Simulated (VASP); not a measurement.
Li₂S (antifluorite), at 1.04 of the tabulated volume:

```
CELL_PARAMETERS angstrom
      0.00000     2.89764     2.89764
      2.89764     0.00000     2.89764
      2.89764     2.89764     0.00000
ATOMIC_POSITIONS crystal
  Li 0.25000 0.25000 0.25000
  Li 0.75000 0.75000 0.75000
  S  0.00000 0.00000 0.00000
```

The lowest empty band near X, direction along the valley's axis, from mBJ (TB09) with spin-orbit coupling in VASP (PAW); its two spin partners are averaged. The gap over the points computed is 4.90 eV, and the next band on that side lies 3.10 eV away at the edge.

Numerical set-up: 520 eV cut-off, 7×7×7 Γ-centred mesh, Gaussian smearing of 0.050 eV, potentials Li_sv S.

| distance from the edge in k (1/Å) | distance in energy (meV) |
|---|---|
| 0.025 | 3.6 |
| 0.035 | 7.0 |
| 0.050 | 14.2 |
| 0.070 | 27.8 |

Q: Fit E(1 + αE) = ħ²k²/2m* (ħ²/2m0 = 3.810 eV Å²) and predict the row at 0.095 1/Å.

A: The rows don't resolve α, so a parabola serves: the electron mass is m* = 0.671 m0, and so 51.2 meV. The run gave 51.1 meV, -0.1 meV from the fit.

Left out are points under 3 meV from the edge, since the levels carry 0.1 meV, and points farther than half the way to the next band.

The compound is Li2S in the antifluorite structure. The cell was not relaxed at this level.
